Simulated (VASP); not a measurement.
Consider the following.

```
CELL_PARAMETERS angstrom
      2.25258    -3.90157     0.00000
      2.25258     3.90157     0.00000
      0.00000     0.00000     7.20410
ATOMIC_POSITIONS crystal
  Pb 0.00000 0.00000 0.00000
  I  0.33333 0.66667 0.25212
  I  0.66667 0.33333 0.74788
```

Method: MS2 meta-GGA, VASP's PBE PAW potentials (set 64) (plane waves; VASP). Settings: 520 eV cut-off, 6×6×3 Γ-centred mesh, Gaussian smearing of 0.050 eV, potentials Pb_d I.

Q: The ions and cell shape at fixed volume are relaxed. What does this cell relax into?

A: 
```
CELL_PARAMETERS angstrom
      2.26669    -3.92603     0.00000
      2.26669     3.92603     0.00000
      0.00000     0.00000     7.11463
ATOMIC_POSITIONS crystal
  Pb 0.00000 0.00000 0.00000
  I  0.33333 0.66667 0.26368
  I  0.66667 0.33333 0.73632
```
Space group P-3m1 (164), at a tolerance of 0.03 Å.

Q: How much energy does the relaxation gain?

A: The energy (σ→0) changes by -9.5 meV/atom, in 6 ionic steps.

The compound is PbI2 in the 1T layered structure. This cell is one point of a volume scan, at 0.94 of the reference volume. Symmetry was kept, so distortions that lower it aren't found.
